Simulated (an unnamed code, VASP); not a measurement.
Two plane-wave programs on TcS2

```
Tc S
1.0
     1.83292    1.05823    5.54160
    -1.83292    1.05823    5.54160
     0.00000   -2.11647    5.54160
Tc S
1 2
Direct
  0.00000 0.00000 0.00000
  0.25200 0.25200 0.25200
  0.74800 0.74800 0.74800
```

The cell was built by a generator and needn't be a form met in nature.

Alike in both runs: task single point; functional LDA; k mesh 6 × 6 × 6; occupations gaussian, width 0.05 eV; collinear spin, ferromagnetic start; Hubbard terms Tc d U = 6 eV.

```csv
,VASP,unnamed code
version,VASP 6.6.1,unnamed code
potentials or method,"VASP PAW LDA potentials, release 64 (Tc_pv, S)",unnamed-code PAW earlier set
plane-wave cutoff (eV),520,500
valence electrons in the cell,25,27
```

VASP gave:

```
gap on the k mesh at the Fermi level (eV)                     : 0.62
least direct gap on the mesh (eV)                             : 1.17
pressure (GPa)                                                : -7.8
largest component of the traceless stress (GPa)               : 3.12
rms of the force components (eV/Å)                            : 0.335
net moment per atom (μB)                                      : 1.00
size of the moment on the site where the two differ most (μB) : 3.11
```

**Question.** Which values does the unnamed code return?

**Answer.** gap on the k mesh at the Fermi level (eV): 0.72; least direct gap on the mesh (eV): 1.14; pressure (GPa): -6.2; largest component of the traceless stress (GPa): 2.16; rms of the force components (eV/Å): 0.289; net moment per atom (μB): 1.00; size of the moment on the site where the two differ most (μB): 2.67.

Site moments also hang on the region over which each program counts them. The programs project onto different local orbitals, so the same U acts differently. Atom by atom the forces differ by 0.045 eV/Å (rms over components). The two sets of potentials don't hold the same shells in valence.

Caveats: the magnetic or orbital state may not be the lowest (unnamed code); the PAW data sets come from PBE, with cores solved anew for the run's functional, which leaves a small shift of forces and pressure (unnamed code). A k mesh can miss the band edges. The state reached can hang on the start; a lower one may exist.

Time and hardware:

|  | VASP | unnamed code |
| --- | --- | --- |
| wall time | not given | 8.6 s |
| run on | 1 core | 1 thread |
| processor | Intel Xeon Platinum 8375C (Ice Lake) | Intel Xeon at 2.3 GHz |
| launch command | `mpirun -np 1 vasp_std > vasp.out` | `dft run input.yaml --threads 1 --pin off --max-ram 3584MiB --backend cpu --events-out ev --progress --plain --runs-dir out` |

Each time is that of a single run on a host shared with other jobs, which can slow it. A run may also have computed things that aren't shown. The unnamed code was a development build.
